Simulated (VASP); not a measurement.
# V on the W site in a supercell of W, part 4 of 4

How easily does V on the W site form in W? The host is relaxed first, then a supercell is run with and without the defect.

VASP 6.6.1, plane waves and PAW; the level of theory is named at each step.

So far. Step 4 (Reference V): The run ended after 3 ionic steps, 0.048 eV below its first step, once forces and stress met EDIFFG = -0.02. Step 4 (Reference V): Energy at zero smearing: -9.60024 eV.

### Step 5. Relaxing the defect

This step: PBEsol, spin-polarised, with small moments to start from; plane waves and PAW (V, W) (VASP 6.6.1).

System of this step: VW53. The cell holds 54 atoms: 1 V and 53 W. Cell: a = 9.431 Å, b = 9.431 Å, c = 9.431 Å, α = 90.0°, β = 90.0°, γ = 90.0°. It derives from W. Nearest the centre at fractional (0.000, 0.000, 0.000): V1 at 0.00 Å, W54 at 2.72 Å, W38 at 2.72 Å, W52 at 2.72 Å, W42 at 2.72 Å, W12 at 2.72 Å, W29 at 2.72 Å, W34 at 2.72 Å.

The host is treated as a metal, since its gap is under 0.3 eV or closed. The run keeps 2 symmetry operations, which cuts the number of k-points but bars distortions that break them. The atoms relax at the host's fixed cell.

Contents of INCAR:

```
SYSTEM = VW53
PREC = Normal
ENCUT = 300
EDIFF = 1E-05
NELM = 120
ISMEAR = 1
SIGMA = 0.2
LREAL = Auto
ALGO = Fast
GGA = PS
NBANDS = 200
ISPIN = 2
MAGMOM = 0.6 0 0 0 0 0.6 0 0 0 0 0 0.6 0 0 0 0 0 0 0 0 0 0 0 0 0 0 0 0 0.6 0 0 0 0 0 0 0 0 0 0 0 0 0 0 0 0 0 0 0 0 0 0 0 0 0
LASPH = .TRUE.
LMAXMIX = 4
LORBIT = 11
LWAVE = .FALSE.
LCHARG = .TRUE.
KPAR = 4
NCORE = 2
IBRION = 2
NSW = 50
ISIF = 2
EDIFFG = -0.03
POTIM = 0.4
MAXMIX = 40
ISYM = 2
```

Contents of POSCAR:

```
VW53
1.0
    9.4313816994      0.0000000000      0.0000000000
    0.0000000000      9.4313816994      0.0000000000
    0.0000000000      0.0000000000      9.4313816994
V W
1 53
Direct
    0.0000000000      0.0000000000      0.0000000000
    0.3333333300      0.0000000000      0.0000000000
    0.6666666700      0.0000000000      0.0000000000
    0.0000000000      0.3333333300      0.0000000000
    0.0000000000      0.0000000000      0.3333333300
    0.1666666700      0.1666666700      0.1666666700
    0.3333333300      0.3333333300      0.0000000000
    0.3333333300      0.0000000000      0.3333333300
    0.5000000000      0.1666666700      0.1666666700
    0.6666666700      0.3333333300      0.0000000000
    0.6666666700      0.0000000000      0.3333333300
    0.8333333300      0.1666666700      0.1666666700
    0.0000000000      0.6666666700      0.0000000000
    0.0000000000      0.3333333300      0.3333333300
    0.1666666700      0.5000000000      0.1666666700
    0.3333333300      0.6666666700      0.0000000000
    0.0000000000      0.0000000000      0.6666666700
    0.1666666700      0.1666666700      0.5000000000
    0.3333333300      0.3333333300      0.3333333300
    0.5000000000      0.5000000000      0.1666666700
    0.6666666700      0.6666666700      0.0000000000
    0.3333333300      0.0000000000      0.6666666700
    0.5000000000      0.1666666700      0.5000000000
    0.6666666700      0.3333333300      0.3333333300
    0.8333333300      0.5000000000      0.1666666700
    0.6666666700      0.0000000000      0.6666666700
    0.8333333300      0.1666666700      0.5000000000
    0.0000000000      0.6666666700      0.3333333300
    0.1666666700      0.8333333300      0.1666666700
    0.0000000000      0.3333333300      0.6666666700
    0.1666666700      0.5000000000      0.5000000000
    0.3333333300      0.6666666700      0.3333333300
    0.5000000000      0.8333333300      0.1666666700
    0.1666666700      0.1666666700      0.8333333300
    0.3333333300      0.3333333300      0.6666666700
    0.5000000000      0.5000000000      0.5000000000
    0.6666666700      0.6666666700      0.3333333300
    0.8333333300      0.8333333300      0.1666666700
    0.5000000000      0.1666666700      0.8333333300
    0.6666666700      0.3333333300      0.6666666700
    0.8333333300      0.5000000000      0.5000000000
    0.8333333300      0.1666666700      0.8333333300
    0.0000000000      0.6666666700      0.6666666700
    0.1666666700      0.8333333300      0.5000000000
    0.1666666700      0.5000000000      0.8333333300
    0.3333333300      0.6666666700      0.6666666700
    0.5000000000      0.8333333300      0.5000000000
    0.5000000000      0.5000000000      0.8333333300
    0.6666666700      0.6666666700      0.6666666700
    0.8333333300      0.8333333300      0.5000000000
    0.8333333300      0.5000000000      0.8333333300
    0.1666666700      0.8333333300      0.8333333300
    0.5000000000      0.8333333300      0.8333333300
    0.8333333300      0.8333333300      0.8333333300
```

Contents of KPOINTS:

```
Automatic mesh
0
Monkhorst-Pack
4 4 4
0 0 0
```

Potentials, in the order of the species: V and W (PBE family, release 64).

Run with:

```bash
$ mpirun -np 8 vasp_std
```

What it wrote:

```text
[banner, memory and clock lines left out]
running    8 mpi-ranks, on    1 nodes
 distrk:  each k-point on    2 cores,    4 groups
 distr:  one band on    2 cores,    1 groups

 POSCAR found type information on POSCAR V W
 POSCAR found :  2 types and      54 ions
 [... a notice as in an earlier step ...]

 LDA part: xc-table for (Slater+PW92), standard interpolation
 POSCAR, INCAR and KPOINTS ok, starting setup
 FFT: planning ... GRIDC
 FFT: planning ... GRID_SOFT
 FFT: planning ... GRID
 WAVECAR not read
 entering main loop
       N       E                     dE             d eps       ncg     rms          rms(c)
DAV:   1     0.738300845951E+03    0.73830E+03   -0.99736E+04 16304   0.933E+02
DAV:   2    -0.599616179940E+03   -0.13379E+04   -0.12684E+04 18080   0.261E+02
DAV:   3    -0.773721282537E+03   -0.17411E+03   -0.16447E+03 23736   0.759E+01
DAV:   4    -0.785161627905E+03   -0.11440E+02   -0.11064E+02 25736   0.237E+01
DAV:   5    -0.785722359468E+03   -0.56073E+00   -0.54755E+00 22656   0.407E+00    0.171E+02
RMM:   6    -0.759006250738E+03    0.26716E+02   -0.54523E+01 17721   0.242E+01    0.899E+01
RMM:   7    -0.775261868053E+03   -0.16256E+02   -0.92813E+01 21126   0.184E+01    0.233E+01
RMM:   8    -0.749056730097E+03    0.26205E+02   -0.20564E+01 19890   0.144E+01    0.134E+01
RMM:   9    -0.745604788024E+03    0.34519E+01   -0.12015E+01 19687   0.928E+00    0.485E+00
RMM:  10    -0.745794583317E+03   -0.18980E+00   -0.41676E+00 20846   0.288E+00    0.330E+00
RMM:  11    -0.745957077677E+03   -0.16249E+00   -0.56281E-01 18680   0.232E+00    0.431E+00
RMM:  12    -0.745676087683E+03    0.28099E+00   -0.65742E-01 17623   0.274E+00    0.203E+00
RMM:  13    -0.745693801608E+03   -0.17714E-01   -0.54846E-01 20029   0.141E+00    0.179E+00
RMM:  14    -0.745691721802E+03    0.20798E-02   -0.16724E-01 20789   0.687E-01    0.110E+00
RMM:  15    -0.745699047858E+03   -0.73261E-02   -0.28528E-02 20268   0.500E-01    0.823E-01
RMM:  16    -0.745695196993E+03    0.38509E-02   -0.24936E-02 21262   0.215E-01    0.460E-01
RMM:  17    -0.745696653066E+03   -0.14561E-02   -0.82315E-03 22873   0.149E-01    0.475E-01
RMM:  18    -0.745694923845E+03    0.17292E-02   -0.61802E-03 22986   0.149E-01    0.251E-01
RMM:  19    -0.745694602402E+03    0.32144E-03   -0.46648E-03 22971   0.128E-01    0.181E-01
RMM:  20    -0.745694622973E+03   -0.20571E-04   -0.93103E-04 22587   0.487E-02    0.768E-02
RMM:  21    -0.745694732358E+03   -0.10939E-03   -0.57757E-04 19547   0.524E-02    0.984E-02
RMM:  22    -0.745694641248E+03    0.91110E-04   -0.11632E-04 13994   0.287E-02    0.443E-02
RMM:  23    -0.745694636540E+03    0.47080E-05   -0.62036E-05 13095   0.131E-02
   1 F= -.74569464E+03 E0= -.74565676E+03  d E =-.745695E+03  mag=     0.0003
 curvature:   0.00 expect dE= 0.000E+00 dE for cont linesearch  0.000E+00
 trial: gam= 0.00000 g(F)=  0.546E-01 g(S)=  0.000E+00 ort = 0.000E+00 (trialstep = 0.100E+01)
 search vector abs. value=  0.546E-01
 bond charge predicted
       N       E                     dE             d eps       ncg     rms          rms(c)
DAV:   1    -0.745728257337E+03   -0.33616E-01   -0.56732E+00 18064   0.426E+00    0.616E-01
RMM:   2    -0.745734040801E+03   -0.57835E-02   -0.86188E-02 19625   0.802E-01    0.953E-01
RMM:   3    -0.745740110613E+03   -0.60698E-02   -0.33923E-02 22195   0.283E-01    0.118E+00
RMM:   4    -0.745761299416E+03   -0.21189E-01   -0.22020E-02 17543   0.434E-01    0.156E+00
RMM:   5    -0.745742882879E+03    0.18417E-01   -0.15763E-02 17477   0.422E-01    0.111E+00
RMM:   6    -0.745738070772E+03    0.48121E-02   -0.18517E-02 21025   0.283E-01    0.822E-01
RMM:   7    -0.745729910557E+03    0.81602E-02   -0.10715E-02 21038   0.187E-01    0.453E-01
RMM:   8    -0.745728150061E+03    0.17605E-02   -0.72199E-03 22641   0.135E-01    0.218E-01
RMM:   9    -0.745727783831E+03    0.36623E-03   -0.27681E-03 23149   0.851E-02    0.120E-01
RMM:  10    -0.745727819232E+03   -0.35401E-04   -0.78132E-04 21320   0.348E-02    0.114E-01
RMM:  11    -0.745727795551E+03    0.23681E-04   -0.12001E-04 14913   0.209E-02    0.450E-02
RMM:  12    -0.745727789405E+03    0.61455E-05   -0.83504E-05 14136   0.155E-02
   2 F= -.74572779E+03 E0= -.74569005E+03  d E =-.331529E-01  mag=     0.0004
[...]
3 F= -.74572986E+03 E0= -.74569218E+03  d E =-.352250E-01  mag=     0.0001
[...]
4 F= -.74572992E+03 E0= -.74569224E+03  d E =-.352789E-01  mag=     0.0001
[...]
5 F= -.74572991E+03 E0= -.74569224E+03  d E =-.352699E-01  mag=     0.0000
 curvature:  -0.52 expect dE=-0.779E-03 dE for cont linesearch -0.162E-04
 ZBRENT: accuracy reached
 trial: gam= 0.05106 g(F)=  0.149E-02 g(S)=  0.000E+00 ort =-0.130E-02 (trialstep = 0.107E+01)
 search vector abs. value=  0.150E-02
 bond charge predicted
       N       E                     dE             d eps       ncg     rms          rms(c)
DAV:   1    -0.745730725915E+03   -0.81564E-03   -0.17378E-01 17040   0.758E-01    0.718E-02
RMM:   2    -0.745731361434E+03   -0.63552E-03   -0.47232E-03 19535   0.177E-01    0.206E-01
RMM:   3    -0.745731561057E+03   -0.19962E-03   -0.14499E-03 22444   0.687E-02    0.215E-01
RMM:   4    -0.745730982172E+03    0.57889E-03   -0.19944E-03 20244   0.975E-02    0.178E-01
RMM:   5    -0.745730923844E+03    0.58328E-04   -0.58365E-04 20542   0.511E-02    0.178E-01
RMM:   6    -0.745730878180E+03    0.45664E-04   -0.15516E-04 17541   0.240E-02    0.166E-01
RMM:   7    -0.745730816950E+03    0.61231E-04   -0.78366E-05 13642   0.208E-02    0.132E-01
RMM:   8    -0.745730797938E+03    0.19012E-04   -0.55659E-05 13005   0.136E-02    0.946E-02
RMM:   9    -0.745730788657E+03    0.92814E-05   -0.21265E-05  9734   0.147E-02
   6 F= -.74573079E+03 E0= -.74569312E+03  d E =-.882225E-03  mag=    -0.0001
 trial-energy change:   -0.000882  1 .order   -0.000877   -0.001519   -0.000236
 step:   1.2642(harm=  1.2642)  dis= 0.00126  next Energy=  -745.730805 (dE=-0.899E-03)
 reached required accuracy - stopping structural energy minimisation
```

Wall time 46 min (8 MPI ranks of AMD EPYC 7R43, shared host); peak memory 7.1 GiB.

Parts of OUTCAR (step 5):

```text
   k-points           NKPTS =     20   k-points in BZ     NKDIM =     20   number of bands    NBANDS=    200

   NELECT =     323.0000    total number of electrons

 E-fermi :   7.8350

 spin component 1
 k-point     1 :       0.1250    0.1250    0.1250
  band No.  band energies     occupation
    ...
    158       7.1884      1.00002
    159       7.1884      1.00002
    160       7.8094      0.60741
    161       7.8259      0.53856
    162       7.8259      0.53856
    163       7.8403      0.47764
    164       7.8403      0.47763
    165       7.8441      0.46178
    166       7.9172      0.18274
    167       7.9172      0.18274
    ...

 k-point     2 :      -0.1250    0.1250    0.1250
  band No.  band energies     occupation
    ...
    158       7.1884      1.00002
    159       7.1884      1.00002
    160       7.8094      0.60741
    161       7.8259      0.53857
    162       7.8259      0.53855
    163       7.8403      0.47764
    164       7.8403      0.47763
    165       7.8441      0.46178
    166       7.9172      0.18275
    167       7.9172      0.18274
    ...

  Total       -8.7310273     -8.7310273     -8.7306588     -0.0001214      0.0000371      0.0000371
  in kB      -16.6743903    -16.6743903    -16.6736865     -0.0002319      0.0000709      0.0000709
  external PRESSURE =     -16.6741557 kB  Pullay stress =       0.0000000 kB

 POSITION                                       TOTAL-FORCE (eV/Angst)
 -----------------------------------------------------------------------------------
      9.43138      9.43138      0.00000        -0.000000     -0.000000      0.000022
      3.13302      0.00000      9.43138         0.010516     -0.000007      0.000024
      6.29836      0.00000      9.43138        -0.010526      0.000003     -0.000002
      0.00000      3.13302      9.43138        -0.000007      0.010516      0.000024
      9.43138      9.43138      3.13302         0.000022      0.000022      0.010511
      1.56073      1.56073      1.56073         0.005379      0.005379      0.005421
      3.14149      3.14149      0.00000        -0.001985     -0.001985      0.000014
      3.14149      9.43138      3.14148        -0.002003      0.000003     -0.001987
      4.71569      1.57067      1.57067         0.000006     -0.004850     -0.004840
      6.28990      3.14149      0.00000         0.001986     -0.001991     -0.000004
      6.28990      9.43138      3.14149         0.001986      0.000018     -0.001985
      7.87065      1.56073      1.56073        -0.005379      0.005382      0.005406
      0.00000      6.29836      9.43138         0.000003     -0.010526     -0.000002
      9.43138      3.14149      3.14148         0.000003     -0.002003     -0.001987
      1.57067      4.71569      1.57067        -0.004850      0.000006     -0.004840
      3.14149      6.28990      0.00000        -0.001991      0.001986     -0.000004
      0.00000      0.00000      6.29836        -0.000011     -0.000011     -0.010535
      1.57067      1.57067      4.71569        -0.004861     -0.004861     -0.000023
      3.14125      3.14125      3.14125        -0.003964     -0.003964     -0.003958
      4.71569      4.71569      1.57139        -0.000001     -0.000001     -0.005677
      6.28990      6.28990      9.43138         0.001991      0.001991     -0.000016
      3.14149      0.00000      6.28990        -0.001984     -0.000017      0.001976
      4.71569      1.57139      4.71569         0.000015     -0.005681     -0.000003
      6.29014      3.14125      3.14125         0.003958     -0.003960     -0.003950
[...]
-----------------------------------------------------------------------------------
    total drift:                                0.000015      0.000015      0.000003

  FREE ENERGIE OF THE ION-ELECTRON SYSTEM (eV)
  ---------------------------------------------------
  free  energy   TOTEN  =      -745.7307886566 eV

  energy  without entropy=     -745.6177818836  energy(sigma->0) =     -745.69311973

 magnetization (x)
# of ion       s       p       d       tot
------------------------------------------
    1       -0.000  -0.000   0.000  -0.000
    2       -0.000  -0.000  -0.000  -0.000
    3       -0.000  -0.000  -0.000  -0.000
    4       -0.000  -0.000  -0.000  -0.000
    5       -0.000  -0.000  -0.000  -0.000
    6       -0.000  -0.000  -0.000  -0.000
    7       -0.000  -0.000  -0.000  -0.000
    8       -0.000  -0.000  -0.000  -0.000
    9       -0.000  -0.000  -0.000  -0.000
   10       -0.000  -0.000  -0.000  -0.000
   11       -0.000  -0.000  -0.000  -0.000
   12       -0.000  -0.000  -0.000  -0.000
   13       -0.000  -0.000  -0.000  -0.000
   14       -0.000  -0.000  -0.000  -0.000
   15       -0.000  -0.000  -0.000  -0.000
   16       -0.000  -0.000  -0.000  -0.000
   17       -0.000  -0.000  -0.000  -0.000
   18       -0.000  -0.000  -0.000  -0.000
   19       -0.000   0.000  -0.000  -0.000
   20        0.000   0.000   0.000   0.000
   21        0.000   0.000   0.000   0.000
   22        0.000   0.000  -0.000  -0.000
   23        0.000   0.000   0.000   0.000
[...]
--------------------------------------------------
tot         -0.000  -0.000  -0.000  -0.000

[... 7 parts as in an earlier step ...]

[... 15 further parts left out ...]
```

The moments of the start collapse, so the state is non-magnetic; other starts or orders were not tried. The data sets V and W keep the semicore shell frozen, which is cheaper and a little less accurate. The run keeps the 2 symmetry operations of its start, so it cannot find a distortion of lower symmetry.

Relaxation path:

```
step  energy less that of the first step (eV)  largest force (eV/Å)
   1                                   0.0000                0.3669
   2                                  -0.0332                0.0865
   3                                  -0.0352                0.0425
   4                                  -0.0353                0.0437
   5                                  -0.0353                0.0422
   6                                  -0.0362                0.0105
```

The atoms that moved most (Å):

```
atom      dx      dy      dz  length
  W6  -0.011  -0.011  -0.011   0.019
 W54   0.011   0.011   0.011   0.019
 W34  -0.011  -0.011   0.011   0.019
 W52  -0.011   0.011   0.011   0.019
 W42   0.011  -0.011   0.011   0.019
 W38   0.011   0.011  -0.011   0.019
 W29  -0.011   0.011  -0.011   0.019
 W12   0.011  -0.011  -0.011   0.019
```

This step gave:

- electronic cycles: 55
- electrons: 323
- free energy (TOTEN): -745.7308 eV
- energy at zero smearing: -745.6931 eV
- Fermi energy: 7.835 eV

The spin moment in the PAW sphere vanishes on all atoms.

Valence density in the ac plane at fractional y = 0.000, through the centre, with atoms of V and W within 0.45 Å of it. It is the smooth field of the valence electrons, not physical close to the nuclei.

Ten even steps from '_' (0.2 e/Å³) to '@' (2.0 e/Å³), each cell a mean:
```
##==________..::::::..________..::::::..________::**
....__________........________..........__________..
____________________________________________________
____________________________________________________
____________________________________________________
__..__________..________________..__..____________..
..::..______..::::::..________..::..::..________..::
--::..________..--::..________..::--::..________..::
::::..________::::::..________..::::::..________..::
......________........________..........________....
____________________________________________________
____________________________________________________
____________________________________________________
______________..________________..__________________
..::..______..::..::..________..::..::..________..::
--::..________..--::..________..::--::..________..::
::::..________::::::..________..::::::..________..::
......________........________..........________....
____________________________________________________
____________________________________________________
____________________________________________________
______________..________________..__..______________
==::________..::..::..________..::..::..________..==
@@++__________..--::..________..::--::..________::##
```
Columns run along a (9.4 Å), rows up along c (9.4 Å). Atoms in or near the plane, at fractional coordinates: V at (0.00, 0.00), W at (0.33, 0.00), W at (0.67, 0.00), W at (0.00, 0.33), W at (0.33, 0.33), W at (0.67, 0.33), W at (0.00, 0.67), W at (0.33, 0.67), W at (0.67, 0.67).

The run ended after 6 ionic steps, 0.036 eV below its first step, once the forces on the free atoms met EDIFFG = -0.03.

The 8 first neighbours (W) lie 2.72 Å from the site in the perfect crystal and 2.70 Å on average after the relaxation (-0.7 %).

### Step 6. Formation energies

This step: point defect, PBEsol; plane waves and PAW (VASP 6.6.1).

This step runs nothing: it gathers the runs above.

This step gave:

```yaml
formation_energy_of_the_neutral_defect: -0.4440 eV
```

Formation energy:

```
formation energy (eV)  largest move (Å)
               -0.444           0.01934
```

The formation energy is the energy of the relaxed defect cell less that of the perfect cell, with each removed atom booked to its reference and each added atom taken from it.

References, in eV an atom: V -9.600 (crystal Im-3m) and W -13.880 (the host). They were run at the supercell's cutoff and functional, without U, and count both elements from their own phases.

### Step 7. What came out

| Quantity | Value |
| --- | --- |
| formation energy at charge 0 | -0.444 eV |

What this shows: V on the W site costs -0.44 eV, with every exchanged atom at the energy of its element. The 8 first neighbours (W) lie 2.72 Å from the site in the perfect crystal and 2.70 Å on average after the relaxation (-0.7 %). The neutral formation energy is negative against the pure elements. These references then lie outside the range where the host is stable, or the host takes the defect up of itself. V started with under 1 μB and ended with little or no moment; a start with a large moment was not tried and may lie lower. With metallic smearing the value can move by tenths of an eV with the k mesh. The supercell of 54 atoms is small, so interactions between images remain.

[Lines on the potential files, build, host, timing and source positions are cut from VASP's logs without a mark.]

[Logs are printed without paths, hosts, clocks, repeated set-up lines and the standing remarks that a program may print on its own settings, such as how far it seeks lower states.]

[Hosts, paths, dates, database ids (printed as entryN), source tags and the programs' standing remarks are cut or masked in the printed files.]

[Runs that stopped without an error message from VASP are left out.]

[In band tables of VASP the shares of atoms and orbitals are scaled to a sum of 1 inside the atoms' spheres.]
